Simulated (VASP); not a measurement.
Runs of VASP 6.6.1 on CoCl2. It takes space group Fm-3m (No. 225, cubic). The conventional cell has a = 6.124 Å, b = 6.124 Å, c = 6.124 Å, α = 90.00°, β = 90.00°, γ = 90.00°. Around Co (site symmetry m-3m) lie 8 Cl at 2.65 Å. Around Cl (site symmetry -43m) lie 4 Co at 2.65 Å. The cell comes from a database or a generator and needn't be the stable form of this composition.

```tsv
spin	U	fixed moment (μB)	gap on the mesh (eV)	pressure (GPa)	moment (μB)
collinear, ferromagnetic start	Co d U = 6 eV	2	-	(a)	2.00
collinear, random start	Co d U = 7 eV	-	2.80	-0.5	3.00
collinear, random start	Co d U = 6 eV	-	2.61	-0.9	3.00
collinear, ferromagnetic start	Co d U = 7 eV	1	-	(b)	1.00
collinear, zero start	Co d U = 7 eV	-	none	-7.6	0.00
collinear, ferromagnetic start	Co d U = 6 eV	-	2.61	-0.9	3.00
```

Alike in all rows: task single point; level PBEsol+U; potentials or basis VASP PAW PBE potentials, release 64 (Co, Cl); cell as given; k mesh 5 × 5 × 5; cutoff (eV) 520; smearing gaussian 0.05 eV.

**Question.** Estimate the missing entries.

**Answer.** (a) -1.9; (b) -4.5.

Caveats: the PAW data sets were made with another functional, which shifts forces and pressure a little; a cell with one magnetic atom can't hold antiferromagnetic order, which such compounds often take (some runs); an odd mesh through Γ misses points on the zone boundary, where band edges often lie (some runs); the total moment is fixed, so each spin has its own Fermi level (some runs).

A gap of «none» marks a metal or a gap under the smearing width.

Cost: 6 timed runs behind this (PBEsol+U single point; inputs of 3 atoms) took 13 to 20 s of wall time each (median 17 s), on one MPI rank of Intel Xeon Platinum 8559C (Emerald Rapids). Launch command: `mpirun -np 1 vasp_std > vasp.out`. The hosts were shared with other jobs.
